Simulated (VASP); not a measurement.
Computed with PBE GGA, VASP's PBE PAW potentials (set 64) (plane waves; VASP).

A VASP calculation is set up with these files.

File KPOINTS:
```
Automatic mesh
0
Gamma
6 6 1
0 0 0
```

POSCAR:
```
Sn(100) slab
57.3915290
  0.0820004287   0.0000000000   0.0000000000
  0.0000000000   0.0820004287   0.0000000000
  0.0000000000   0.0000000000   0.4999999987
Sn
8
Cart
  0.0205001072   0.0410002144   0.1481309853
  0.0205001072   0.0000000000   0.1777099116
  0.0615003215   0.0000000000   0.2066532025
  0.0615003215   0.0410002144   0.2355633167
  0.0205001072   0.0410002144   0.2644366820
  0.0205001072   0.0000000000   0.2933467963
  0.0615003215   0.0000000000   0.3222900871
  0.0615003215   0.0410002144   0.3518690134
```

**INCAR**
```
SYSTEM = Sn(100) slab
PREC = Normal; ENCUT = 400; LREAL = .FALSE.
LASPH = .TRUE.
EDIFF = 1E-6; NELM = 100; NELMIN = 4
ALGO = Normal; LMAXMIX = 4
ISMEAR = 1; SIGMA = 0.1
GGA = PE
LWAVE = .FALSE.; LCHARG = .FALSE.; LORBIT = 11
LVHAR = .TRUE.
DIPOL = 0.5 0.5 0.5
LDIPOL = .TRUE.; IDIPOL = 3
```

POTCAR, in this order: Sn_d (PBE.64 set). Program: vasp_std. Read from the step before: WAVECAR.

Output

**OSZICAR**
```
       N       E                     dE             d eps       ncg     rms          rms(c)
DAV:   1    -0.283091852170E+02   -0.28309E+02   -0.86268E-06  1872   0.101E-01    0.493E-03
DAV:   2    -0.283091809371E+02    0.42800E-05   -0.12532E-05  1644   0.113E-01    0.328E-03
DAV:   3    -0.283091800730E+02    0.86409E-06   -0.17983E-06  1529   0.356E-02    0.901E-04
DAV:   4    -0.283091803380E+02   -0.26499E-06   -0.24655E-06  1480   0.110E-02
   1 F= -.28309180E+02 E0= -.28308812E+02  d E =-.110396E-02
```

**OUTCAR**
```
------------------------ aborting loop because EDIFF is reached ----------------------------------------
  FORCE on cell =-STRESS in cart. coord.  units (eV):
  Direction    XX          YY          ZZ          XY          YZ          ZX
  --------------------------------------------------------------------------------------
  Total       -1.3360891     -0.8645918      0.3481278      0.0000000      0.0000000     -0.0000000
  in kB       -3.3682194     -2.1795963      0.8776143      0.0000000      0.0000000     -0.0000000
  external PRESSURE =      -1.5567338 kB  Pullay stress =       0.0000000 kB
  volume of cell :      635.54
      direct lattice vectors                 reciprocal lattice vectors
     4.706129982  0.000000000  0.000000000     0.212488819  0.000000000  0.000000000
     0.000000000  4.706129982  0.000000000     0.000000000  0.212488819  0.000000000
     0.000000000  0.000000000 28.695764428     0.000000000  0.000000000  0.034848349
 POSITION                                       TOTAL-FORCE (eV/Angst)
 -----------------------------------------------------------------------------------
      1.17653      2.35306      8.50146        -0.000000      0.000000     -0.030412
      1.17653      0.00000     10.19904        -0.000000     -0.000000     -0.017562
      3.52960      0.00000     11.86014        -0.000000      0.000000      0.007286
      3.52960      2.35306     13.51934         0.000000      0.000000      0.012458
      1.17653      2.35306     15.17643        -0.000000      0.000000     -0.012458
      1.17653      0.00000     16.83562         0.000000     -0.000000     -0.007286
      3.52960      0.00000     18.49672         0.000000      0.000000      0.017562
      3.52960      2.35306     20.19430         0.000000      0.000000      0.030412
 -----------------------------------------------------------------------------------
    total drift:                                0.000000      0.000000      0.000000
  FREE ENERGIE OF THE ION-ELECTRON SYSTEM (eV)
  ---------------------------------------------------
  free  energy   TOTEN  =       -28.3091803380 eV

  energy  without entropy=      -28.3080763736  energy(sigma->0) =      -28.30881235

 total charge

# of ion       s       p       d       tot
------------------------------------------
    1        1.300   0.881   9.940  12.121
    2        1.180   1.154   9.956  12.290
    3        1.191   1.110   9.962  12.264
    4        1.187   1.130   9.960  12.277
    5        1.187   1.130   9.960  12.277
    6        1.191   1.110   9.962  12.264
    7        1.180   1.154   9.956  12.290
    8        1.300   0.881   9.940  12.121
--------------------------------------------------
tot          9.717   8.551  79.635  97.904
```
(Selected blocks of OUTCAR.)

The cell is a thin slab with vacuum, built from Sn (diamond, grey tin, stable below 13 °C): (100) face, unreconstructed. The 1×1 surface cell keeps the surface atoms from pairing into dimers, as they do on real (100) faces of diamond-type crystals, so this is an idealised surface and not the lowest in energy.
